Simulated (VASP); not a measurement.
# LuAgSe2 (alpha-NaFeO2 type (invented)) (C2/m) in VASP: relaxation of the atoms with PBE

Aim: the relaxation of the atoms of LuAgSe2 (alpha-NaFeO2 type (invented)) with PBE.

Program: VASP 6.6.1. These are calculated values, not measurements. Logs are shortened: lines on timing, memory, paths and dates and some standing lists are left out, and cuts for length are marked.

## (1) The cell of the first run

The structure is monoclinic, space group C2/m (No. 12). Conventional cell: a = 7.087 Å, b = 4.071 Å, c = 6.961 Å, α = 90.00°, β = 109.84°, γ = 90.00°. Within 3.8 Å of Ag (site symmetry 2/m) lie 6 Se at 2.90 to 2.91 Å. Within 3.7 Å of Lu (site symmetry 2/m) lie 6 Se at 2.83 to 2.84 Å. Within 3.7 Å of Se (site symmetry m) lie 3 Lu at 2.83 to 2.84 Å and 3 Ag at 2.90 to 2.91 Å.

## (2) Relaxation of the atoms, PBE (strain xx of -0.005)

INCAR

```
SYSTEM = LuAgSe2
PREC     = Accurate       ! precision mode
ENCUT    = 520            ! plane-wave cutoff, eV
EDIFF    = 1E-6           ! SCF threshold, eV
ISMEAR   = 0              ! smearing method
SIGMA    = 0.01           ! smearing width, eV
LREAL    = .FALSE.        ! projectors in reciprocal space
LASPH    = .TRUE.         ! aspherical terms in the spheres
NELM     = 80             ! most SCF steps
ALGO     = Normal         ! electronic algorithm
ISIF     = 2              ! what is computed and relaxed
LWAVE    = .FALSE.        ! write WAVECAR
LCHARG   = .FALSE.        ! write CHGCAR
GGA      = PE             ! functional
IBRION   = 2              ! ionic algorithm
NSW      = 50             ! ionic steps
EDIFFG   = -0.002         ! ionic threshold
KPAR     = 4
```

KPOINTS

```
Automatic mesh
0
G
  6 6 6
  0 0 0
```

POSCAR

```
LuAgSe2
1.0
    2.0356118012      1.1811668557      6.5476362734
   -2.0356118012      1.1811668557      6.5476362734
    0.0000000000     -2.3623337113      6.5476362734
Ag Lu Se
1 1 2
Direct
    1.0000000000      0.0000000000      0.0000000000
    0.5000000000      0.5000000000      0.5000000000
    0.2467198550      0.2467198550      0.2467198550
    0.7532801450      0.7532801450      0.7532801450
```

Potentials or basis: VASP PAW PBE potentials, release 64 (Ag, Lu, Se).

Run with:

```
$ cat potpaw_PBE.64/Ag/POTCAR potpaw_PBE.64/Lu/POTCAR potpaw_PBE.64/Se/POTCAR > POTCAR
$ mpirun -np 4 vasp_std > vasp.out
```

OUTCAR:

```text
SYSTEM = LuAgSe2
   PREC = Accurate
   ENCUT = 520
   EDIFF = 1E-6
   ISMEAR = 0
   LREAL = .FALSE.
   LASPH = .TRUE.
   NELM = 80
   ISIF = 2
   GGA = PE
   IBRION = 2
   NSW = 50
   EDIFFG = -0.002

 ion  position               nearest neighbor table
   1  0.000  0.000  0.000-   4 2.90   4 2.90   3 2.90   3 2.90   4 2.91   3 2.91
   2  0.500  0.500  0.500-   3 2.83   3 2.83   4 2.83   4 2.83   3 2.84   4 2.84
   3  0.247  0.247  0.247-   2 2.83   2 2.83   2 2.84   1 2.90   1 2.90   1 2.91
   4  0.753  0.753  0.753-   2 2.83   2 2.83   2 2.84   1 2.90   1 2.90   1 2.91

  LATTYP: Found a base centered monoclinic cell.
 ALAT       =     7.0870011340
 B/A-ratio  =     0.5744635178
 C/A-ratio  =     0.9821867590
 COS(beta)  =    -0.3393787691

  Lattice vectors:

 A1 = (   2.0356118012,   3.5435005670,   0.0000000000)
 A2 = (  -2.0356118012,   3.5435005670,   0.0000000000)
 A3 = (   0.0000000000,  -2.3623337113,   6.5476362734)

Analysis of symmetry for initial positions (statically):
=====================================================================
 Subroutine PRICEL returns:
 Original cell was already a primitive cell.

 Routine SETGRP: Setting up the symmetry group for a
 base centered monoclinic supercell.

 Subroutine GETGRP returns: Found  4 space group operations
 (whereof  4 operations were pure point group operations)
 out of a pool of  4 trial point group operations.

The static configuration has the point symmetry C_2h.

Analysis of symmetry for dynamics (positions and initial velocities):
=====================================================================
 Subroutine PRICEL returns:
 Original cell was already a primitive cell.

 Routine SETGRP: Setting up the symmetry group for a
 base centered monoclinic supercell.

 Subroutine GETGRP returns: Found  4 space group operations
 (whereof  4 operations were pure point group operations)
 out of a pool of  4 trial point group operations.

The dynamic configuration has the point symmetry C_2h.

 Subroutine INISYM returns: Found  4 space group operations
 (whereof  4 operations are pure point group operations),
 and found     1 'primitive' translations

----------------------------------------------------------------------------------------

                                     Primitive cell

[... 100 lines left out ...]
   ISIF   =      2    stress and relaxation
   ISYM   =      2    0-nonsym 1-usesym 2-fastsym
   POTIM  = 0.5000    time-step for ionic-motion
   TEBEG  =    0.0;   TEEND  =   0.0 temperature during run
   PSTRESS=    0.0 pullay stress
   NELECT =      48.0000    total number of electrons
   NUPDOWN=      -1.0000    fix difference up-down
   EMIN   =  10.00;   EMAX   =-10.00  energy-range for DOS
   EFERMI =   0.00;   METHOD = LEGACY
   ISMEAR =     0;   SIGMA  =   0.01  broadening in eV -4-tet -1-fermi 0-gaus
   EFERMI_NEDOS =   21; number of points for ismear=-14 and -15
   IALGO  =     38    algorithm
   IMIX   =      4    mixing-type and parameters
     AMIX     =   0.40;   BMIX     =  1.00
     AMIX_MAG =   1.60;   BMIX_MAG =  1.00
  volume/ion in A,a.u.               =      23.61       159.36
  Fermi-wavevector in a.u.,A,eV,Ry     =   1.306395  2.468729 23.220633  1.706668
  Thomas-Fermi vector in A             =   2.437200
   LORBIT       =      0    0 simple, 1 ext, 2 COOP (PROOUT), +10 PAW based schemes
   GGA     = PE    functional components
   LHFCALC =     F    Hartree Fock is set to
   AEXX    =    0.0000 exact exchange contribution
   IVDW    =     0    specifies the selected vdW correction
   LEPSILON=     F    determine dielectric tensor
   LRPA    =     F    only Hartree local field effects (RPA)
 conjugate gradient relaxation of ions
 non-spin polarized calculation
 Gauss-broadening in eV      SIGMA  =   0.01
  energy-cutoff  :      520.00
  volume of cell :       94.46
 maximum number of plane-waves:      2577
 NGX is ok and might be reduce to    54
   NGX = 25   NGY = 25   NGZ = 25

--------------------------------------- Ionic step        1  -------------------------------------------

 number of electron      48.0000005 magnetization

 Free energy of the ion-electron system (eV)
  ---------------------------------------------------
  ext. energy  EPLUGINS =         0.00000000
  ---------------------------------------------------
  free energy    TOTEN  =       -18.66728399 eV

  energy without entropy =      -18.66728399  energy(sigma->0) =      -18.66728399

------------------------ aborting loop because EDIFF is reached ----------------------------------------

  FORCE on cell =-STRESS in cart. coord.  units (eV):
  Direction    XX          YY          ZZ          XY          YZ          ZX
  --------------------------------------------------------------------------------------
  -------------------------------------------------------------------------------------
  Total        0.4509700      0.2395736      0.2262746      0.0000000      0.0309278      0.0000000
  in kB        7.6492033      4.0635684      3.8379943      0.0000000      0.5245879      0.0000000
  external PRESSURE =       5.1835887 kB  Pullay stress =       0.0000000 kB
[... 177 lines left out ...]
--------------------------------------- Ionic step        6  -------------------------------------------

 number of electron      48.0000005 magnetization

 Free energy of the ion-electron system (eV)
  ---------------------------------------------------
  ext. energy  EPLUGINS =         0.00000000
  ---------------------------------------------------
  free energy    TOTEN  =       -18.66749462 eV

  energy without entropy =      -18.66749462  energy(sigma->0) =      -18.66749462

 E-fermi :   3.8082     XC(G=0): -10.2601

 val. band max:        3.7052743348   @ k =   0.5000   0.5000   0.5000
 cond. band min:       5.2042705419   @ k =   0.0000   0.0000   0.0000
 fundamental gap:      1.4989962070
 Fermi energy:         3.8082033099

 k-point     1 :       0.0000    0.0000    0.0000
  band No.  band energies     occupation
      1     -52.5477      2.00000
      2     -23.2610      2.00000
      3     -23.1716      2.00000
      4     -23.1711      2.00000
      5      -9.3842      2.00000
      6      -8.3903      2.00000
[... 733 lines left out ...]
     27       7.5521      0.00000
     28       7.6973      0.00000

 [... further k-points ...]

------------------------ aborting loop because EDIFF is reached ----------------------------------------

  FORCE on cell =-STRESS in cart. coord.  units (eV):
  Direction    XX          YY          ZZ          XY          YZ          ZX
  --------------------------------------------------------------------------------------
  -------------------------------------------------------------------------------------
  Total        0.4113035      0.2065891      0.1672070      0.0000000      0.0097925      0.0000000
  in kB        6.9763928      3.5040962      2.8361089      0.0000000      0.1660977      0.0000000
  external PRESSURE =       4.4388660 kB  Pullay stress =       0.0000000 kB
[... 19 lines left out ...]
  FREE ENERGIE OF THE ION-ELECTRON SYSTEM (eV)
  ---------------------------------------------------
  free  energy   TOTEN  =       -18.6674946197 eV

  energy  without entropy=      -18.6674946197  energy(sigma->0) =      -18.66749462

 reached required accuracy - stopping structural energy minimisation
```

CONTCAR:

```text
LuAgSe2
   1.00000000000000
     2.0356118012000000    1.1811668556999999    6.5476362734000002
    -2.0356118012000000    1.1811668556999999    6.5476362734000002
     0.0000000000000000   -2.3623337112999998    6.5476362734000002
  Ag              Lu              Se
     1     1     2
Direct
     1.0000000000000000    1.0000000000000000    0.0000000000000000
     0.5000000000000000    0.5000000000000000    0.5000000000000000
     0.2472940780903512    0.2472940780903512    0.2463240576856535
     0.7527059219096488    0.7527059219096488    0.7536759423143464

  0.00000000E+00  0.00000000E+00  0.00000000E+00
  0.00000000E+00  0.00000000E+00  0.00000000E+00
  0.00000000E+00  0.00000000E+00  0.00000000E+00
  0.00000000E+00  0.00000000E+00  0.00000000E+00
```

It took 6.4 min on 4 MPI ranks of AMD EPYC 7R13 (Zen 3), shared host; peak memory 0.58 GiB.

Results:

```yaml
Free_energy: -18.6675 eV
Energy_gained_by_relaxing: 0.1 meV/atom
Ionic_steps: 6
Pressure_after_relaxing: 0.4 GPa
Band_gap_on_the_k_mesh: 1.50 eV (least direct gap 2.15 eV)
```

The path:
```
step  energy change (eV)  largest force (eV/Å)  pressure (GPa)
   1              0.0000                0.0400            0.52
   2             -0.0001                0.0250            0.56
   3             -0.0002                0.0047            0.44
   4             -0.0002                0.0046            0.45
   5             -0.0002                0.0032            0.44
   6             -0.0002                0.0008            0.44
```

Final structure:
```xyz
4
Lattice="2.0356 1.1812 6.5476 -2.0356 1.1812 6.5476 0.0000 -2.3623 6.5476" Properties=species:S:1:pos:R:3 pbc="T T T"
Ag    0.0000    2.3623   13.0953
Lu    0.0000    0.0000    9.8215
Se    0.0000    0.0023    4.8512
Se    0.0000   -0.0023   14.7917
```

Caveat: the cell differs from its parent crystal (strain xx of -0.005); spin-orbit coupling is left out, which moves the levels of the heavy elements.
